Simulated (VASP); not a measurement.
NiSb (NiAs type): the formation energy from VASP (plane waves, PAW) at several levels of theory. The references are the elements' solids at the same level; no temperature or zero-point terms are added.   Spin-orbit coupling is left out.

```tsv
level	formation energy (eV/atom)
LDA	-0.342
PBE	-0.268
PBEsol	-0.321
```

The cell of the LDA run:

```yaml
crystal:
  lattice:
    - [1.93944, -3.35921, 0.00000]
    - [1.93944, 3.35921, 0.00000]
    - [0.00000, 0.00000, 5.03203]
  atoms:
    - { symbol: Ni, position: [0.00000, 0.00000, 0.50000] }
    - { symbol: Ni, position: [0.00000, 0.00000, 0.00000] }
    - { symbol: Sb, position: [0.33333, 0.66667, 0.25000] }
    - { symbol: Sb, position: [0.66667, 0.33333, 0.75000] }
```

Only levels that ran to the end are used. Left out are those held back, those with too coarse a band path, GW runs whose mesh misses a band edge, hybrids' fits of cells that aren't cubic and levels without matching references; a question may draw on a part of the rest.
